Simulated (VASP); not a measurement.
Here is the system:

```cif
data_C4Ta4
_chemical_formula_sum 'Ta4 C4'
_space_group_name_H-M_alt 'Fm-3m'
_space_group_IT_number 225
_space_group_name_Hall '-F 4 2 3'
_cell_length_a 4.47858
_cell_length_b 4.47858
_cell_length_c 4.47858
_cell_angle_alpha 90.000
_cell_angle_beta 90.000
_cell_angle_gamma 90.000
loop_
_atom_site_label
_atom_site_type_symbol
_atom_site_symmetry_multiplicity
_atom_site_Wyckoff_symbol
_atom_site_fract_x
_atom_site_fract_y
_atom_site_fract_z
_atom_site_occupancy
Ta1 Ta 4 a 0.00000 0.00000 0.00000 1
C1 C 4 b 0.50000 0.50000 0.50000 1
```
(The calculation used a cell of 2 atoms; values per cell refer to that cell.)

All values below come from PBE GGA, VASP's PBE PAW potentials (set 64) (plane waves; VASP 6.6.1). Run with 600 eV cut-off, 14×14×14 Γ-centred mesh, first-order Methfessel-Paxton smearing of 0.10 eV, potentials Ta_pv C.

Each relaxation starts from this cell; other phases were not tried.

Task: The cell is relaxed at 10 GPa. What happens?

Result: The volume per atom goes from 11.23 to 10.91 Å³ (-2.9 %), and the cell becomes a = b = c = 4.4353 Å, α = β = γ = 90.00°, space group Fm-3m.

Failed runs are left out, and for metals the shear rows, which the mesh's noise covers.

The compound is TaC in the rock salt structure. The electron count is odd and the run is not spin-polarised, which forces a metal.
